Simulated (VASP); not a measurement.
# BiBH2: single point with PBE+D3(BJ)

The system is BiBH2, a slab with vacuum.

```
CELL_PARAMETERS angstrom
3.78856 0.00000 0.00000
-1.89428 3.28099 0.00000
0.00000 0.00000 32.00000
ATOMIC_POSITIONS crystal
B 0.33333 0.66667 0.51208
Bi 0.66667 0.33333 0.48792
H 0.33333 0.66667 0.54802
H 0.66667 0.33333 0.43198
```

The cell was built by a generator and needn't be a form met in nature.

```
Program             : VASP 6.6.1
Task                : single point
Functional          : PBE
Dispersion          : D3(BJ)
Potentials or basis : VASP PAW PBE potentials, release 64 (B, Bi_d, H)
Cutoff              : 520 eV
k mesh              : 6 × 6 × 1
Occupations         : gaussian, width 0.1 eV
Spin                : no spin polarisation
```

- Largest force: 1.902 eV/Å
- Band gap on the k mesh: 1.80 eV, direct
- Dispersion energy per atom: -0.097 eV

Forces on the atoms (eV/Å):
```
B    0.000  0.000 -1.902
Bi   0.000  0.000  0.599
H    0.000  0.000  1.304
H    0.000  0.000 -0.002
```

Levels at points of the mesh, in eV from the valence-band top:
```csv
k point,band 6,band 7,band 8,band 9,band 10,band 11,band 12,band 13,band 14,band 15
"(0.00, 0.00, 0.00)",-13.12,-7.11,-3.33,0.00,0.00,1.80,2.98,3.82,4.17,4.38
"(0.50, 0.00, 0.00)",-11.28,-7.83,-4.60,-3.58,-1.95,2.10,2.95,4.52,6.62,6.69
```

It took 74 s on 1 thread of AMD EPYC 9R45 96-Core Processor (Zen 5), with other jobs on the host, peak memory 0.45 GiB.

Caveat: spin-orbit coupling is left out, which as a rule narrows the gap of such compounds by several tenths of an eV.
